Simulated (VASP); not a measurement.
OSZICAR of a VASP run on Yb (fcc):

### OSZICAR
```
       N       E                     dE             d eps       ncg     rms          rms(c)
DAV:   1     0.286644533842E+01    0.28664E+01   -0.45194E+03   600   0.877E+02
DAV:   2    -0.141470373065E+01   -0.42811E+01   -0.41624E+01   672   0.496E+01
DAV:   3    -0.144452709453E+01   -0.29823E-01   -0.29823E-01   744   0.481E+00
DAV:   4    -0.144464236897E+01   -0.11527E-03   -0.11527E-03   816   0.265E-01
DAV:   5    -0.144464245164E+01   -0.82674E-07   -0.82609E-07   720   0.538E-03    0.817E+00
DAV:   6    -0.145345319571E+01   -0.88107E-02   -0.10485E-03   680   0.301E-01    0.489E+00
DAV:   7    -0.145862015235E+01   -0.51670E-02   -0.22418E-03   664   0.466E-01    0.467E-02
DAV:   8    -0.145862402132E+01   -0.38690E-05   -0.43458E-05   632   0.657E-02    0.152E-02
DAV:   9    -0.145862566637E+01   -0.16451E-05   -0.64195E-06   744   0.253E-02    0.310E-03
DAV:  10    -0.145862492749E+01    0.73888E-06   -0.17738E-06   608   0.107E-02    0.305E-03
DAV:  11    -0.145862499303E+01   -0.65534E-07   -0.79659E-08   488   0.252E-03
   1 F= -.17473338E+01 E0= -.17473292E+01  d E =-.917025E-05
```

### Question
Which electronic solver shows in the log?

### Answer
It is blocked Davidson (ALGO = Normal, or the opening steps of other solvers). The INCAR had ALGO = Normal.

### Question
Can the final energy be trusted as converged?

### Answer
The calculation finished and met its thresholds. It stopped with EDIFF = 1E-7, NELM = 100 (PBE GGA with D3 dispersion (Becke-Johnson damping), plane waves, VASP's PBE PAW potentials (set 64)). The 4f electrons are frozen in the core of the lanthanide potential, so the 4f levels are missing from the bands. In divalent Yb the 4f shell is full and carries no moment.

The compound is Yb in the fcc structure. This cell is one point of a volume scan, at 1.03 of the reference volume.
